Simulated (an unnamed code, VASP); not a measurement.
**Two plane-wave programs on Si3Sn**

INCAR

```
SYSTEM = Si3Sn
PREC = Accurate
ENCUT = 600
EDIFF = 1E-6
ISMEAR = 0
SIGMA = 0.1
LREAL = .FALSE.
LASPH = .TRUE.
NELM = 60
ALGO = Normal
ISIF = 3
LWAVE = .FALSE.
LCHARG = .FALSE.
GGA = PE
IBRION = 2
NSW = 100
EDIFFG = -0.05
```

Contents of KPOINTS:

```
Automatic mesh
0
G
  6 6 6
  0 0 0
```

POSCAR

```
Si3Sn
1.0
    3.3915564296      0.0000000000      0.0000000000
    0.0000000000      3.3915564296      0.0000000000
    0.0000000000      0.0000000000      3.3915564296
Si Sn
3 1
Direct
    0.0000000000      0.5000000000      0.5000000000
    0.5000000000      0.0000000000      0.5000000000
    0.5000000000      0.5000000000      0.0000000000
    0.0000000000      0.0000000000      0.0000000000
```

Input for the unnamed code:

```yaml
crystal:
  lattice:
    - [3.3915564296, 0.0, 0.0]
    - [0.0, 3.3915564296, 0.0]
    - [0.0, 0.0, 3.3915564296]
  atoms:
    - { symbol: Si, position: [0.0, 0.5, 0.5] }
    - { symbol: Si, position: [0.5, 0.0, 0.5] }
    - { symbol: Si, position: [0.5, 0.5, 0.0] }
    - { symbol: Sn, position: [0.0, 0.0, 0.0] }
basis:
  ecutwfc: 420
kpoints:
  mp_grid: { grid: [6, 6, 6] }
hamiltonian:
  xc: pbe
scf:
  occupations: { method: gaussian, width: 0.1 }
output:
  forces: true
  stress: true
  eigenvalues: true
relax:
  adjacent_minimum: "off"
  f_tol: 0.05
  max_steps: 80
  cell: { stress_tol: 0.5 }
```

The cell comes from a database or a generator and needn't be the stable form of this composition.

Alike in both runs: task relaxation of cell and atoms; functional PBE; k mesh 6 × 6 × 6; occupations gaussian, width 0.1 eV; no spin polarisation.

|  | VASP | unnamed code |
| --- | --- | --- |
| version | VASP 6.6.1 | unnamed code |
| potentials or method | VASP PAW PBE potentials, release 64 (Si, Sn_d) | scalar-relativistic, plane waves, PAW |
| plane-wave cutoff (eV) | 600 | 420 |
| valence electrons in the cell | 26 | 26 |

|  | VASP | unnamed code | unnamed code less VASP |
| --- | --- | --- | --- |
| gap on the k mesh at the Fermi level, each at its own relaxed structure (eV) | none | none | - |
| relaxed volume (Å³/atom) | 18.52 | 18.47 | -0.045 |
| relaxed cell length with the largest relative difference (Å) | 4.200 | 4.196 | -0.0034 |
| energy change over the relaxation (meV/atom) | -2704 | -2713 | -9.2 |

A gap of «none» marks a metal or a gap that the smearing closes.

Caveats: the volume moved by over 15 % (VASP).

Cost of the runs:

- unnamed code: 7.8 s of wall time on 2 threads of a virtual AMD Turin (Zen 5), started by `dft run input.yaml --threads 2 --pin off --max-ram 6144MiB --backend cpu --events-out ev --progress --plain --runs-dir out`.

Each time is that of a single run on a shared host, so it is rough. The unnamed code's time covers its whole relaxation, of 11 steps. The unnamed code was a development build. These times show the scale of the cost.
